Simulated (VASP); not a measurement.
OSZICAR of a VASP run on SrO (rock salt):

File OSZICAR:
```
       N       E                     dE             d eps       ncg     rms          rms(c)
DAV:   1     0.862008064323E+02    0.86201E+02   -0.93888E+03  1416   0.144E+03
DAV:   2    -0.985832419922E+01   -0.96059E+02   -0.88460E+02  1832   0.263E+02
DAV:   3    -0.140987883213E+02   -0.42405E+01   -0.42107E+01  1868   0.546E+01
DAV:   4    -0.142297905240E+02   -0.13100E+00   -0.13095E+00  2004   0.882E+00
DAV:   5    -0.142325220516E+02   -0.27315E-02   -0.27315E-02  1880   0.949E-01    0.143E+01
DAV:   6    -0.121674860412E+02    0.20650E+01   -0.11010E+01  1656   0.237E+01    0.172E+01
DAV:   7    -0.120289983865E+02    0.13849E+00   -0.73405E-01  1772   0.732E+00    0.964E+00
DAV:   8    -0.120197361885E+02    0.92622E-02   -0.14183E-01  1516   0.427E+00    0.736E-01
DAV:   9    -0.120208354392E+02   -0.10993E-02   -0.12418E-02  2100   0.922E-01    0.237E-01
DAV:  10    -0.120215573041E+02   -0.72186E-03   -0.10025E-03  1532   0.326E-01    0.863E-02
DAV:  11    -0.120217201136E+02   -0.16281E-03   -0.23635E-04  1648   0.135E-01    0.511E-02
DAV:  12    -0.120217394404E+02   -0.19327E-04   -0.27470E-05  1616   0.523E-02    0.360E-02
DAV:  13    -0.120217376372E+02    0.18032E-05   -0.35709E-06  1776   0.241E-02    0.309E-03
DAV:  14    -0.120217374149E+02    0.22236E-06   -0.51087E-07  1820   0.681E-03    0.135E-03
DAV:  15    -0.120217374675E+02   -0.52671E-07   -0.41945E-08   928   0.208E-03
   1 F= -.12021737E+02 E0= -.12021737E+02  d E =-.261514E-22
```

Problem. Which electronic solver shows in the log?

Solution. It is blocked Davidson (ALGO = Normal, or the opening steps of other solvers). The INCAR had ALGO = Normal.

Problem. Can the final energy be trusted as converged?

Solution. The run converged. It stopped with EDIFF = 1E-7, NELM = 100 (PBE GGA, plane waves, VASP's PBE PAW potentials (set 64)).

The compound is SrO in the rock salt structure. This cell was strained or had an atom moved on purpose.
